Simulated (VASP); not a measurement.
Calculation: LDA (Ceperley-Alder, Perdew-Zunger), VASP's LDA PAW potentials (set 64) (plane waves; VASP). For the first row: Settings: 400 eV cut-off, 9×9×9 Γ-centred mesh, tetrahedra with Blöchl corrections, potentials In_d Te.

```
system                     energy (eV/atom)
-------------------------  ----------------
In2Te3 (space group R-3m)           -3.8200
In (bct)                            -3.2172
Te (trig)                           -3.8022
```

The references are the elements' solids at the same level; no temperature or zero-point terms are added.   Spin-orbit coupling is left out. The R-3m structure of In2Te3 is the layered, Bi2Te3-type one known from high pressure, not the defect zinc-blende type found at ambient conditions.

Q: What is the formation energy per atom of In2Te3 in this R-3m structure?

A: The references average (2×(-3.2172) + 3×(-3.8022))/5 = -3.5682 eV, so the formation energy is -3.8200 − (-3.5682) = -0.252 eV/atom.
